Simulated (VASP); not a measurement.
# RbSnTeS (R3m) in VASP: a series of runs

Runs on RbSnTeS. Level: PBEsol+D3(BJ). Tasks: single point, relaxation of cell and atoms.

All numbers are computed with VASP 6.6.1; they aren't measurements. Logs are shortened: lines on timing, memory, paths and dates and some standing lists are left out, and cuts for length are marked.

## Step 1: The cell of the first run

The structure is trigonal, space group R3m (No. 160). Conventional cell: a = 4.096 Å, b = 4.096 Å, c = 24.195 Å, α = 90.00°, β = 90.00°, γ = 120.00°. Within 4.4 Å of Rb (site symmetry 3m) lie 3 S at 3.20 Å and 3 Te at 3.58 Å and 6 Rb at 4.10 Å and 3 Sn at 4.32 Å. Within 3.7 Å of Sn (site symmetry 3m) lie 3 S at 2.78 Å and 3 Te at 2.95 Å. Within 3.7 Å of S (site symmetry 3m) lie 3 Sn at 2.78 Å and 3 Rb at 3.20 Å. Within 4.1 Å of Te (site symmetry 3m) lie 3 Sn at 2.95 Å and 3 Rb at 3.58 Å and 3 S at 4.00 Å and 6 Te at 4.10 Å.

## Step 2: Single point, PBEsol+D3(BJ)

Contents of INCAR:

```
SYSTEM = RbSnTeS
PREC     = Accurate       ! precision mode
ENCUT    = 520            ! plane-wave cutoff, eV
EDIFF    = 1E-6           ! SCF threshold, eV
ISMEAR   = 0              ! smearing method
SIGMA    = 0.1            ! smearing width, eV
LREAL    = .False.        ! projectors in reciprocal space
LASPH    = .True.         ! aspherical terms in the spheres
NELM     = 100            ! most SCF steps
ALGO     = Normal         ! electronic algorithm
ISIF     = 2              ! what is computed and relaxed
LWAVE    = .False.        ! write WAVECAR
LCHARG   = .True.         ! write CHGCAR
GGA      = PS             ! functional
IVDW     = 12             ! dispersion correction
LELF     = .True.         ! ELF
LVHAR    = .True.       
NBANDS   = 26             ! bands
```

Contents of KPOINTS:

```
Automatic mesh
0
Gamma
  6 6 6
  0 0 0
```

Contents of POSCAR:

```
RbSnTeS
1.0
    2.0479897890      1.1824074560      8.0649936943
   -2.0479897890      1.1824074560      8.0649936943
    0.0000000000     -2.3648149119      8.0649936943
Rb Sn S Te
1 1 1 1
Direct
   -0.0097611968     -0.0097611968     -0.0097611968
    0.5075266135      0.5075266135      0.5075266135
    0.2343941246      0.2343941246      0.2343941246
    0.7678404586      0.7678404586      0.7678404586
```

Potentials or basis: VASP PAW PBE potentials, release 64 (Rb_sv, Sn_d, S, Te).

On the command line:

```console
$ cat potpaw_PBE.64/Rb_sv/POTCAR potpaw_PBE.64/Sn_d/POTCAR potpaw_PBE.64/S/POTCAR potpaw_PBE.64/Te/POTCAR > POTCAR
$ mpirun -np 1 vasp_std > vasp.out
```

OUTCAR:

```text
SYSTEM = RbSnTeS
   PREC = Accurate
   ENCUT = 520
   EDIFF = 1E-6
   ISMEAR = 0
   LREAL = .False.
   LASPH = .True.
   NELM = 100
   ISIF = 2
   GGA = PS
   IVDW = 12
 IVDW          = 12

 ion  position               nearest neighbor table
   1  0.990  0.990  0.990-   3 3.20   3 3.20   3 3.20   4 3.58   4 3.58   4 3.58   2 4.32   2 4.32
                             2 4.32
   2  0.508  0.508  0.508-   3 2.78   3 2.78   3 2.78   4 2.95   4 2.95   4 2.95   1 4.32   1 4.32
                             1 4.32
   3  0.234  0.234  0.234-   2 2.78   2 2.78   2 2.78   1 3.20   1 3.20   1 3.20
   4  0.768  0.768  0.768-   2 2.95   2 2.95   2 2.95   1 3.58   1 3.58   1 3.58

  LATTYP: Found a trigonal (rhomboedric) cell.
 ALAT       =     8.4045507231
 COS(alpha) =     0.8812437256

  Lattice vectors:

 A1 = (   2.0479897890,   1.1824074560,   8.0649936943)
 A2 = (  -2.0479897890,   1.1824074560,   8.0649936943)
 A3 = (   0.0000000000,  -2.3648149119,   8.0649936943)

Analysis of symmetry for initial positions (statically):
=====================================================================
 Subroutine PRICEL returns:
 Original cell was already a primitive cell.

 Routine SETGRP: Setting up the symmetry group for a
 trigonal (rhombohedral) supercell.

 Subroutine GETGRP returns: Found  6 space group operations
 (whereof  6 operations were pure point group operations)
 out of a pool of 12 trial point group operations.

The static configuration has the point symmetry C_3v.

Analysis of symmetry for dynamics (positions and initial velocities):
=====================================================================
 Subroutine PRICEL returns:
 Original cell was already a primitive cell.

 Routine SETGRP: Setting up the symmetry group for a
 trigonal (rhombohedral) supercell.

 Subroutine GETGRP returns: Found  6 space group operations
 (whereof  6 operations were pure point group operations)
 out of a pool of 12 trial point group operations.

The dynamic configuration has the point symmetry C_3v.

 Subroutine INISYM returns: Found  6 space group operations
 (whereof  6 operations are pure point group operations),
 and found     1 'primitive' translations

----------------------------------------------------------------------------------------

                                     Primitive cell

  volume of cell :     117.1791

  direct lattice vectors                    reciprocal lattice vectors
     2.047989789  1.182407456  8.064993694     0.244141842  0.140955358  0.041330886
    -2.047989789  1.182407456  8.064993694    -0.244141842  0.140955358  0.041330886
     0.000000000 -2.364814912  8.064993694     0.000000000 -0.281910717  0.041330886

  length of vectors
     8.404550723  8.404550723  8.404550723     0.284924366  0.284924366  0.284924366

  position of ions in fractional coordinates (direct lattice)
     0.990238803  0.990238803  0.990238803
     0.507526613  0.507526613  0.507526613
     0.234394125  0.234394125  0.234394125
     0.767840459  0.767840459  0.767840459

  ion indices of the primitive-cell ions
   primitive index   ion index
                 1           1
                 2           2
                 3           3
                 4           4

----------------------------------------------------------------------------------------

 KPOINTS: Automatic mesh

Automatic generation of k-mesh.
 Grid dimensions read from file:
 generate k-points for:    6    6    6

 Generating k-lattice:

  Cartesian coordinates                     Fractional coordinates (reciprocal lattice)
     0.040690307  0.023492560  0.006888481     0.166666667 -0.000000000  0.000000000
    -0.040690307  0.023492560  0.006888481    -0.000000000  0.166666667  0.000000000
     0.000000000 -0.046985119  0.006888481    -0.000000000 -0.000000000  0.166666667

  Length of vectors
     0.047487394  0.047487394  0.047487394

  Shift w.r.t. Gamma in fractional coordinates (k-lattice)
     0.000000000  0.000000000  0.000000000

 Subroutine IBZKPT returns following result:
 ===========================================

 Found     32 irreducible k-points:

 Following reciprocal coordinates:
            Coordinates               Weight
  0.000000  0.000000  0.000000      1.000000
  0.166667 -0.000000  0.000000      6.000000
  0.333333 -0.000000  0.000000      6.000000
  0.500000 -0.000000 -0.000000      3.000000
  0.166667  0.166667 -0.000000      6.000000
  0.333333  0.166667 -0.000000     12.000000
[... 16 lines left out ...]
  0.500000  0.500000  0.166667      6.000000
 -0.333333  0.500000  0.166667     12.000000
 [... further k-points ...]
   k-points           NKPTS =     32   k-points in BZ     NKDIM =     32   number of bands    NBANDS=     26
   number of dos      NEDOS =    301   number of ions     NIONS =      4
   total plane-waves  NPLWV = 262144
   dimension x,y,z NGX =    64 NGY =   64 NGZ =   64
   dimension x,y,z NGXF=   128 NGYF=  128 NGZF=  128
   ions per type =               1   1   1   1
   NGX,Y,Z   is equivalent  to a cutoff of  12.66, 12.66, 12.66 a.u.
   NGXF,Y,Z  is equivalent  to a cutoff of  25.32, 25.32, 25.32 a.u.
 SYSTEM =  RbSnTeS
   PREC   = accura    normal or accurate (medium, high low for compatibility)
   ISTART =      0    job   : 0-new  1-cont  2-samecut
   ICHARG =      2    charge: 1-file 2-atom 10-const
   ISPIN  =      1    spin polarized calculation?
   LNONCOLLINEAR =      F non collinear calculations
   LSORBIT =      F    spin-orbit coupling
   LASPH  =      T    aspherical Exc in radial PAW
   ENCUT  =  520.0 eV  38.22 Ry    6.18 a.u.  15.63 15.63 15.63*2*pi/ulx,y,z
   NELM   =    100;   NELMIN=  2; NELMDL= -5     # of ELM steps
   EDIFF  = 0.1E-05   stopping-criterion for ELM
   LREAL  =      F    real-space projection
   EDIFFG = 0.1E-04   stopping-criterion for IOM
   NSW    =      0    number of steps for IOM
   IBRION =     -1    ionic relax: 0-MD 1-quasi-New 2-CG
   NFREE  =      0    steps in history (QN), initial steepest desc. (CG)
   ISIF   =      2    stress and relaxation
   ISYM   =      2    0-nonsym 1-usesym 2-fastsym
   POTIM  = 0.5000    time-step for ionic-motion
   TEBEG  =    0.0;   TEEND  =   0.0 temperature during run
   PSTRESS=    0.0 pullay stress
   NELECT =      35.0000    total number of electrons
   NUPDOWN=      -1.0000    fix difference up-down
   EMIN   =  10.00;   EMAX   =-10.00  energy-range for DOS
   EFERMI =   0.00;   METHOD = LEGACY
   ISMEAR =     0;   SIGMA  =   0.10  broadening in eV -4-tet -1-fermi 0-gaus
   EFERMI_NEDOS =   21; number of points for ismear=-14 and -15
   IALGO  =     38    algorithm
   IMIX   =      4    mixing-type and parameters
     AMIX     =   0.40;   BMIX     =  1.00
     AMIX_MAG =   1.60;   BMIX_MAG =  1.00
  volume/ion in A,a.u.               =      29.29       197.69
  Fermi-wavevector in a.u.,A,eV,Ry     =   1.094328  2.067980 16.293703  1.197553
  Thomas-Fermi vector in A             =   2.230630
   LORBIT       =      0    0 simple, 1 ext, 2 COOP (PROOUT), +10 PAW based schemes
   GGA     = PS    functional components
   LHFCALC =     F    Hartree Fock is set to
   AEXX    =    0.0000 exact exchange contribution
   IVDW    =    12    specifies the selected vdW correction
   LEPSILON=     F    determine dielectric tensor
   LRPA    =     F    only Hartree local field effects (RPA)
 non-spin polarized calculation
 Gauss-broadening in eV      SIGMA  =   0.10
  energy-cutoff  :      520.00
  volume of cell :      117.18
 maximum number of plane-waves:      3178
 NGX is ok and might be reduce to    64
   NGX = 31   NGY = 31   NGZ = 31

 number of electron      35.0000003 magnetization

 Free energy of the ion-electron system (eV)
  ---------------------------------------------------
  ext. energy  EPLUGINS =         0.00000000
  ---------------------------------------------------
  free energy    TOTEN  =       -15.49372289 eV

  energy without entropy =      -15.47416370  energy(sigma->0) =      -15.48394329

 E-fermi :   4.7089     XC(G=0):  -9.2363

 val. band max:        4.7024768743   @ k =  -0.3333   0.3333   0.1667
 cond. band min:       4.7112998371   @ k =   0.5000   0.5000   0.5000
 fundamental gap:      0.0088229629
 Fermi energy:         4.7089149953

 k-point     1 :       0.0000    0.0000    0.0000
  band No.  band energies     occupation
      1     -22.4283      2.00000
      2     -16.6888      2.00000
      3     -16.6888      2.00000
      4     -16.6846      2.00000
      5     -16.6651      2.00000
      6     -16.6651      2.00000
[... 18 lines left out ...]
     25      10.5915      0.00000
     26      11.1710      0.00000

 k-point     2 :       0.1667   -0.0000    0.0000
  band No.  band energies     occupation
      1     -22.4168      2.00000
      2     -16.6956      2.00000
      3     -16.6869      2.00000
      4     -16.6812      2.00000
      5     -16.6660      2.00000
      6     -16.6616      2.00000
[... 18 lines left out ...]
     25      10.6399      0.00000
     26      11.2048      0.00000

 k-point     3 :       0.3333   -0.0000    0.0000
  band No.  band energies     occupation
      1     -22.3937      2.00000
      2     -16.7093      2.00000
      3     -16.6857      2.00000
      4     -16.6776      2.00000
      5     -16.6645      2.00000
      6     -16.6522      2.00000
[... 18 lines left out ...]
     25      11.2239      0.00000
     26      12.0340      0.00000

 k-point     4 :       0.5000   -0.0000   -0.0000
  band No.  band energies     occupation
      1     -22.3821      2.00000
      2     -16.7161      2.00000
      3     -16.6858      2.00000
      4     -16.6778      2.00000
      5     -16.6616      2.00000
      6     -16.6467      2.00000
[... 18 lines left out ...]
     25      12.2757      0.00000
     26      12.7315      0.00000
[... 496 lines left out ...]
      1     -22.3821      2.00000
      2     -16.7101      2.00000
      3     -16.6904      2.00000
      4     -16.6740      2.00000
      5     -16.6631      2.00000
      6     -16.6506      2.00000
[... 18 lines left out ...]
     25      11.3956      0.00000
     26      11.6526      0.00000

 k-point    23 :       0.5000    0.5000    0.1667
  band No.  band energies     occupation
      1     -22.3937      2.00000
      2     -16.7092      2.00000
      3     -16.6856      2.00000
      4     -16.6776      2.00000
      5     -16.6645      2.00000
      6     -16.6522      2.00000
[... 18 lines left out ...]
     25      11.5550      0.00000
     26      11.5951      0.00000

 k-point    24 :      -0.3333    0.5000    0.1667
  band No.  band energies     occupation
      1     -22.3821      2.00000
      2     -16.7101      2.00000
      3     -16.6904      2.00000
      4     -16.6740      2.00000
      5     -16.6631      2.00000
      6     -16.6506      2.00000
[... 18 lines left out ...]
     25      11.7497      0.00000
     26      12.0831      0.00000

 [... further k-points ...]

------------------------ aborting loop because EDIFF is reached ----------------------------------------

 Edisp (eV)   -1.33975

 E8    (eV) :    -0.9363

  FORCE on cell =-STRESS in cart. coord.  units (eV):
  Direction    XX          YY          ZZ          XY          YZ          ZX
  --------------------------------------------------------------------------------------
  -------------------------------------------------------------------------------------
  Total       0.04683     0.04683     0.03512     0.00000     0.00000     0.00000
  in kB       0.64032     0.64032     0.48025     0.00000     0.00000     0.00000
  external pressure =        0.59 kB  Pullay stress =        0.00 kB

 VOLUME and BASIS-vectors are now :
 -----------------------------------------------------------------------------
  energy-cutoff  :      520.00
  volume of cell :      117.18
      direct lattice vectors                 reciprocal lattice vectors
     2.047989789  1.182407456  8.064993694     0.244141842  0.140955358  0.041330886
    -2.047989789  1.182407456  8.064993694    -0.244141842  0.140955358  0.041330886
     0.000000000 -2.364814912  8.064993694     0.000000000 -0.281910717  0.041330886

 POSITION                                       TOTAL-FORCE (eV/Angst)
 -----------------------------------------------------------------------------------
      0.00000      0.00000     23.95881         0.000000      0.000000      0.023793
      0.00000      0.00000     12.27960         0.000000     -0.000000     -0.017900
      0.00000      0.00000      5.67116         0.000000      0.000000      0.008317
      0.00000      0.00000     18.57789         0.000000     -0.000000     -0.014211
 -----------------------------------------------------------------------------------
    total drift:                                0.000000     -0.000000      0.000471

  FREE ENERGIE OF THE ION-ELECTRON SYSTEM (eV)
  ---------------------------------------------------
  free  energy   TOTEN  =       -16.8334762854 eV

  energy  without entropy=      -16.8139170999  energy(sigma->0) =      -16.82369669
```

Wall time 4.2 min (1 thread of Intel Xeon 6975P-C (Granite Rapids), shared host); peak memory 0.59 GiB.

What came out:

```yaml
Free_energy: -16.8335 eV
Pressure: 0.1 GPa
Largest_force: 0.024 eV/Å
Band_gap_on_the_k_mesh: zero (an odd number of electrons rules out a gap without spin polarisation)
Dispersion_energy_per_atom: -0.335 eV
```

Forces in eV/Å, atoms in the order of the input:
```
Rb   0.000  0.000  0.024
Sn   0.000  0.000 -0.018
S    0.000  0.000  0.008
Te   0.000  0.000 -0.014
```

Caveat: the PAW data sets were made with another functional, which shifts forces and pressure a little; spin-orbit coupling is left out, which moves the levels of the heavy elements.

## Step 3: Relaxation of cell and atoms, PBEsol+D3(BJ)

This run uses another cell than the first one, of 29.86 Å³/atom.

Contents of INCAR:

```
  PREC = Accurate
  ENCUT = 600
  EDIFF = 1E-7
  ISMEAR = 0
  SIGMA = 0.1
  LREAL = False
  LASPH = True
  NELM = 100
  ALGO = Normal
  ISIF = 3
  LWAVE = False
  LCHARG = False
  GGA = PS
  IVDW = 12
  IBRION = 2
  NSW = 100
  EDIFFG = -0.05
```

Contents of KPOINTS:

```
Automatic mesh
0
Gamma
  6 6 6
```

Contents of POSCAR:

```
RbSnTeS
1.0
    2.0907400000      1.2070900000      7.8875300000
   -2.0907400000      1.2070900000      7.8875300000
    0.0000000000     -2.4141800000      7.8875300000
Rb Sn S Te
1 1 1 1
Direct
    0.0000000000      0.0000000000      0.0000000000
    0.5000000000      0.5000000000      0.5000000000
    0.2306070000      0.2306070000      0.2306070000
    0.7693930000      0.7693930000      0.7693930000
```

Potentials or basis: VASP PAW PBE potentials, release 64 (Rb_sv, Sn_d, S, Te).

On the command line:

```console
$ cat potpaw_PBE.64/Rb_sv/POTCAR potpaw_PBE.64/Sn_d/POTCAR potpaw_PBE.64/S/POTCAR potpaw_PBE.64/Te/POTCAR > POTCAR
$ mpirun -np 1 vasp_std > vasp.out
```

Wall time 37 min (1 thread of Intel Xeon 6975P-C (Granite Rapids), shared host); peak memory 0.9 GiB.

Results (log left out):

* Free energy: -16.8340 eV
* Relaxed volume: 29.35 Å³/atom
* Relaxed cell: a = 8.416 Å, b = 8.416 Å, c = 8.416 Å, α = 28.18°, β = 28.18°, γ = 28.18°
* Space group after relaxing (to 0.1 Å): R3m (No. 160)
* Energy gained by relaxing: 79.8 meV/atom
* Ionic steps: 11
* Pressure after relaxing: 0.0 GPa
* Largest force after relaxing: 0.026 eV/Å
* Band gap on the k mesh: zero (an odd number of electrons rules out a gap without spin polarisation)
* Dispersion energy per atom: -0.334 eV

Forces on the atoms (eV/Å):
```
Rb   0.000  0.000 -0.026
Sn   0.000  0.000  0.011
S    0.000  0.000  0.002
Te   0.000  0.000  0.012
```

The path:
| step | energy change (eV) | largest force (eV/Å) | pressure (GPa) | volume (Å³) |
| --- | --- | --- | --- | --- |
| 1 | 0.0000 | 1.9131 | 0.94 | 119.44 |
| 2 | -0.1885 | 0.6836 | -0.99 | 122.47 |
| 3 | -0.2077 | 0.5851 | -1.62 | 123.73 |
| 4 | -0.2690 | 0.4627 | -0.21 | 118.60 |
| 5 | -0.2747 | 0.4817 | 0.45 | 116.62 |
| 6 | -0.3018 | 0.2984 | 0.35 | 116.51 |
| 7 | -0.3160 | 0.0573 | 0.31 | 116.35 |
| 8 | -0.3161 | 0.0439 | 0.31 | 116.34 |
| 9 | -0.3180 | 0.0524 | -0.22 | 117.78 |
| 10 | -0.3181 | 0.0410 | -0.14 | 117.55 |
| 11 | -0.3191 | 0.0257 | -0.04 | 117.40 |

Final structure:
```
Rb Sn S Te
1.0
     2.04849    1.18270    8.07636
    -2.04849    1.18270    8.07636
     0.00000   -2.36539    8.07636
Rb Sn S Te
1 1 1 1
Direct
  0.99072 0.99072 0.99072
  0.50733 0.50733 0.50733
  0.23431 0.23431 0.23431
  0.76765 0.76765 0.76765
```

Levels at points of the mesh, in eV from the Fermi level:
```tsv
k point	band 16	band 17	band 18	band 19	band 20	band 21
(0.00, 0.00, 0.00)	-0.82	-0.52	-0.52	1.94	2.94	3.06
(0.50, 0.00, 0.00)	-1.70	-1.11	-0.43	2.39	3.01	3.53
(0.50, 0.50, 0.00)	-2.02	-1.25	-0.95	2.30	2.72	3.81
(0.50, 0.50, 0.50)	-0.48	-0.48	0.01	1.85	2.84	2.84
```

Caveat: the PAW data sets were made with another functional, which shifts forces and pressure a little; spin-orbit coupling is left out, which moves the levels of the heavy elements; the relaxation stopped at a loose force limit of 0.05 eV/Å, so its end isn't a converged minimum.
